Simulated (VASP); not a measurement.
These are LDA (Ceperley-Alder, Perdew-Zunger), VASP's LDA PAW potentials (set 64) (plane waves; VASP) values and carry that method's errors.

VASP input:

**KPOINTS**
```
K-points
0
Gamma
2 2 2
```

INCAR:
```
SYSTEM  =  HfO2
PREC  =  Accurate; ENCUT  =  320; LREAL  =  .FALSE.
LASPH  =  .TRUE.
EDIFF  =  1E-04; NELM  =  100; ALGO  =  Normal
LMAXMIX  =  6
ISMEAR  =  -1; SIGMA  =  0.02
ISIF  =  2
LWAVE  =  .FALSE.; LCHARG  =  .FALSE.
```

POSCAR:
```
HfO2
1
    5.0493510000     0.0000000000     0.0000000000
    0.0000000000     5.1053140000     0.0000000000
   -0.8684560000     0.0000000000     5.1571680000
Hf O
4 8
Direct
  0.2761400000   0.4580600000   0.7079100000
  0.7238600000   0.5419400000   0.2920900000
  0.7238600000   0.9580600000   0.7920900000
  0.2761400000   0.0419400000   0.2079100000
  0.4480000000   0.7425300000   0.9785800000
  0.5520000000   0.2574700000   0.0214200000
  0.5520000000   0.2425300000   0.5214200000
  0.4480000000   0.7574700000   0.4785800000
  0.0683600000   0.3307600000   0.3462500000
  0.9316400000   0.6692400000   0.6537500000
  0.9316400000   0.8307600000   0.1537500000
  0.0683600000   0.1692400000   0.8462500000
```

POTCAR, in this order: Hf_pv O (LDA.64 set). Program: vasp_std.

What VASP printed:

**OSZICAR**
```
       N       E                     dE             d eps       ncg     rms          rms(c)
DAV:   1     0.450879527620E+03    0.45088E+03   -0.38920E+04   832   0.117E+03
DAV:   2    -0.127051196119E+03   -0.57793E+03   -0.56601E+03  1056   0.353E+02
DAV:   3    -0.152500411886E+03   -0.25449E+02   -0.25389E+02  1000   0.738E+01
DAV:   4    -0.152799833743E+03   -0.29942E+00   -0.29904E+00  1024   0.864E+00
DAV:   5    -0.152805364909E+03   -0.55312E-02   -0.55274E-02   992   0.105E+00    0.125E+02
DAV:   6    -0.134577991630E+03    0.18227E+02   -0.93156E+01   948   0.389E+01    0.100E+02
DAV:   7    -0.133927582258E+03    0.65041E+00   -0.52077E+00  1016   0.114E+01    0.430E+01
DAV:   8    -0.133864347354E+03    0.63235E-01   -0.27968E-01  1048   0.250E+00    0.439E+00
DAV:   9    -0.133842561124E+03    0.21786E-01   -0.62924E-02   956   0.137E+00    0.279E+00
DAV:  10    -0.133842234071E+03    0.32705E-03   -0.10324E-02  1032   0.470E-01    0.326E-01
DAV:  11    -0.133842146035E+03    0.88036E-04   -0.95336E-04   972   0.160E-01
   1 F= -.13384215E+03 E0= -.13384215E+03  d E =-.585606E-11
```

OUTCAR:
```
------------------------ aborting loop because EDIFF is reached ----------------------------------------
  FORCE on cell =-STRESS in cart. coord.  units (eV):
  Direction    XX          YY          ZZ          XY          YZ          ZX
  --------------------------------------------------------------------------------------
  Total      -25.8218267    -26.0440936    -26.4877825      0.0000000      0.0000000     -0.0630983
  in kB     -311.1918726   -313.8705226   -319.2176421      0.0000000      0.0000000     -0.7604299
  external PRESSURE =    -314.7600124 kB  Pullay stress =       0.0000000 kB
  volume of cell :      132.94
      direct lattice vectors                 reciprocal lattice vectors
     5.049351000  0.000000000  0.000000000     0.198045254  0.000000000  0.033350395
     0.000000000  5.105314000  0.000000000     0.000000000  0.195874338  0.000000000
    -0.868456000  0.000000000  5.157168000     0.000000000  0.000000000  0.193904872
 POSITION                                       TOTAL-FORCE (eV/Angst)
 -----------------------------------------------------------------------------------
      0.77954      2.33854      3.65081         0.222970     -0.031526      0.040194
      3.40136      2.76677      1.50636        -0.222970      0.031526     -0.040194
      2.96713      4.89120      4.08494        -0.222970     -0.031526     -0.040194
      1.21377      0.21412      1.07223         0.222970      0.031526      0.040194
      1.41226      3.79085      5.04670         0.108649     -0.013299      0.049793
      2.76864      1.31447      0.11047        -0.108649      0.013299     -0.049793
      2.33441      1.23819      2.68905        -0.108649     -0.013299     -0.049793
      1.84648      3.86712      2.46812         0.108649      0.013299      0.049793
      0.04447      1.68863      1.78567         0.025974      0.056769      0.074828
      4.13642      3.41668      3.37150        -0.025974     -0.056769     -0.074828
      4.57065      4.24129      0.79291        -0.025974      0.056769     -0.074828
     -0.38976      0.86402      4.36425         0.025974     -0.056769      0.074828
 -----------------------------------------------------------------------------------
    total drift:                                0.000000      0.000000      0.000000
  FREE ENERGIE OF THE ION-ELECTRON SYSTEM (eV)
  ---------------------------------------------------
  free  energy   TOTEN  =      -133.8421460348 eV

  energy  without entropy=     -133.8421460348  energy(sigma->0) =     -133.84214603
```
(Selected blocks of OUTCAR.)

The large negative pressure is mostly a Pulay error of the low cut-off, not a real tension in the crystal. It would pull relaxed volumes low.

The structure comes from a computed database's HfO2 entry, the monoclinic phase (P2_1/c). The cell was not relaxed at this level. The k-mesh is coarse (spacing up to 0.63 per Å, 2π included), so the numbers may not be converged in it. The run is one of a series of settings (EDIFF = 1E-04, ENCUT = 320, KPOINTS 2×2×2 Γ-centred mesh against the base run), some of them coarse on purpose.
